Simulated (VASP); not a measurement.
Calculation: SCAN meta-GGA, VASP's PBE PAW potentials (set 64) (plane waves; VASP 6.6.1).

A VASP calculation is set up with these files.

### POSCAR
```
InN
1.0
  0.0000000000   2.4972504738   2.4972504738
  2.4972504738   0.0000000000   2.4972504738
  2.4972504738   2.4972504738   0.0000000000
In N
1 1
direct
  0.0000000000   0.0000000000   0.0000000000
  0.2500000000   0.2500000000   0.2500000000
```

KPOINTS:
```
Automatic mesh
0
Gamma
11 11 11
0 0 0
```

**INCAR**
```
NSW = 60
SIGMA = 0.1   ! width (eV)
NELM = 100   ! most electronic steps
LASPH = .TRUE.
ISIF = 3
METAGGA = SCAN
ALGO = Normal
LWAVE = .FALSE.
PREC = Accurate
EDIFFG = -0.01   ! ionic stop
LREAL = .FALSE.   ! projection in real space or not
LCHARG = .FALSE.
EDIFF = 1E-6
ISMEAR = 1   ! Methfessel-Paxton
LMIXTAU = .TRUE.
IBRION = 2
ENCUT = 520
LMAXMIX = 4   ! l cut-off of mixed one-centre charges
SYSTEM = InN
```

POTCAR, in this order: In_d N (PBE.64 set). Program: vasp_std.

Unless said otherwise, spin-orbit coupling is left out, though it shifts the bands of the heavy elements here.

Task: Predict the energy per atom (σ→0) and band gap (on the k-mesh).

Result: 
The energy per atom (σ→0) comes out as -21.382 eV/atom and the band gap (on the k-mesh) comes out as none (metal, semimetal or under 0.01 eV). The volume per atom is 15.56 Å³/atom, almost that of the starting cell. The missing gap is a failing of SCAN: real InN is a narrow-gap semiconductor.

**OSZICAR**
```
...
DAV:   2    -0.427650021301E+02    0.34211E-04   -0.45540E-04  1761   0.567E-01    0.342E-02
DAV:   3    -0.427649665012E+02    0.35629E-04   -0.58693E-05  1714   0.257E-01    0.183E-02
DAV:   4    -0.427649525985E+02    0.13903E-04   -0.23347E-05  2011   0.104E-01    0.349E-02
DAV:   5    -0.427649910427E+02   -0.38444E-04   -0.46366E-06  1456   0.361E-02    0.561E-02
DAV:   6    -0.427648922899E+02    0.98753E-04   -0.37311E-06  1466   0.273E-02    0.472E-03
DAV:   7    -0.427648972871E+02   -0.49972E-05   -0.18923E-06  1378   0.218E-02    0.456E-03
DAV:   8    -0.427648977560E+02   -0.46889E-06   -0.37067E-08   733   0.244E-03
   3 F= -.42764898E+02 E0= -.42764940E+02  d E =0.154622E-03
```

The compound is InN in the zinc blende structure, a metastable form; wurtzite is the usual one. This run relaxes it. Symmetry was kept, so distortions that lower it aren't found. The start is the result of an earlier pass.
